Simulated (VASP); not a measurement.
Here is the system:

```yaml
crystal:
  lattice:
    - [0.00000, 2.29784, 2.29784]
    - [2.29784, 0.00000, 2.29784]
    - [2.29784, 2.29784, 0.00000]
  atoms:
    - { symbol: Zr, position: [0.03264, 0.96736, 0.96736] }
    - { symbol: N, position: [0.50000, 0.50000, 0.50000] }
```

All values below come from PBE GGA, VASP's PBE PAW potentials (set 64) (plane waves; VASP 6.6.1). Settings: 600 eV cut-off, 12×12×12 Γ-centred mesh, first-order Methfessel-Paxton smearing of 0.10 eV, potentials Zr_sv N.

**Question.** Which forces act on the atoms, in eV/Å?

**Answer.** 
```csv
atom,Fx,Fy,Fz
Zr1,1.569,0.000,0.000
N2,-1.569,0.000,0.000
```

**Question.** Give the stress tensor in GPa (positive for a compressed cell).

**Answer.** 
```
 7.53   0.00   0.00
 0.00  -0.01   0.00
 0.00   0.00  -0.01
```
The pressure is its mean diagonal, 2.50 GPa.

The compound is ZrN in the rock salt structure. This cell was strained or had an atom moved on purpose. The electron count is odd and the run is not spin-polarised, which forces a metal.
